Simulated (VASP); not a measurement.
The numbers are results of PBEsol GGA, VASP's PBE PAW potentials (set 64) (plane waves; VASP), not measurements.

VASP ran on this input.

**INCAR**
```
SYSTEM=ZrN
PREC=Accurate; ENCUT=620; LREAL=.FALSE.
LASPH=.TRUE.
EDIFF=1E-6; NELM=100; ALGO=Normal
LMAXMIX=4
ISMEAR=1; SIGMA=0.1
GGA=PS
IBRION=2; NSW=40; ISIF=3
EDIFFG=-0.02; PSTRESS=100
LWAVE=.FALSE.; LCHARG=.FALSE.
```

POSCAR:
```
ZrN
1
    0.0000000000     2.2510633933     2.2510633933
    2.2510633933     0.0000000000     2.2510633933
    2.2510633933     2.2510633933    -0.0000000000
Zr N
1 1
Direct
  0.0000000000   0.0000000000   0.0000000000
  0.5000000000   0.5000000000   0.5000000000
```

### KPOINTS
```
Automatic mesh
0
G
14 14 14
0 0 0
```

POTCAR, in this order: Zr_sv N (PBE.64 set). Program: vasp_std.

The resulting files:

File OSZICAR:
```
       N       E                     dE             d eps       ncg     rms          rms(c)
DAV:   1     0.149308087011E+03    0.14931E+03   -0.10689E+04  2496   0.163E+03
DAV:   2    -0.165690205296E+02   -0.16588E+03   -0.15722E+03  2976   0.411E+02
DAV:   3    -0.244354091345E+02   -0.78664E+01   -0.76996E+01  3504   0.885E+01
DAV:   4    -0.247248578702E+02   -0.28945E+00   -0.28774E+00  3364   0.146E+01
DAV:   5    -0.247312492441E+02   -0.63914E-02   -0.63914E-02  3412   0.189E+00    0.256E+01
DAV:   6    -0.216106472403E+02    0.31206E+01   -0.15431E+01  3060   0.341E+01    0.109E+01
DAV:   7    -0.215505705251E+02    0.60077E-01   -0.99144E-01  3444   0.855E+00    0.750E+00
DAV:   8    -0.215311362656E+02    0.19434E-01   -0.17429E-01  2908   0.413E+00    0.119E+00
DAV:   9    -0.215255396713E+02    0.55966E-02   -0.41907E-02  3400   0.144E+00    0.489E-01
DAV:  10    -0.215253689537E+02    0.17072E-03   -0.29103E-03  2908   0.666E-01    0.187E-01
DAV:  11    -0.215253622398E+02    0.67138E-05   -0.19694E-04  2984   0.166E-01    0.349E-02
DAV:  12    -0.215253590477E+02    0.31922E-05   -0.52431E-06  3176   0.251E-02    0.124E-03
DAV:  13    -0.215253591885E+02   -0.14079E-06   -0.18222E-07  1700   0.509E-03
   1 F= -.20101449E+02 E0= -.20101115E+02  d E =-.201014E+02
```

OUTCAR:
```
------------------------ aborting loop because EDIFF is reached ----------------------------------------
  FORCE on cell =-STRESS in cart. coord.  units (eV):
  Direction    XX          YY          ZZ          XY          YZ          ZX
  --------------------------------------------------------------------------------------
  Total        1.4158383      1.4158383      1.4158383      0.0000000     -0.0000000      0.0000000
  in kB       99.4331169     99.4331169     99.4331169      0.0000000     -0.0000000      0.0000000
  external PRESSURE =      -0.5668831 kB  Pullay stress =     100.0000000 kB
  volume of cell :       22.81
      direct lattice vectors                 reciprocal lattice vectors
     0.000000000  2.251063393  2.251063393    -0.222117245  0.222117245  0.222117245
     2.251063393  0.000000000  2.251063393     0.222117245 -0.222117245  0.222117245
     2.251063393  2.251063393  0.000000000     0.222117245  0.222117245 -0.222117245
  FREE ENERGIE OF THE ION-ELECTRON SYSTEM (eV)
  ---------------------------------------------------
  free  energy   TOTEN  =       -21.5253591885 eV

  energy  without entropy=      -21.5243570059  energy(sigma->0) =      -21.52502513
  enthalpy is  TOTEN    =       -20.1014490249 eV   P V=        1.4239101635

 reached required accuracy - stopping structural energy minimisation
```
(Selected blocks of OUTCAR.)

The compound is ZrN in the rock salt structure. It was relaxed first under an external pressure of 10 GPa. The electron count is odd and the run is not spin-polarised, which forces a metal.
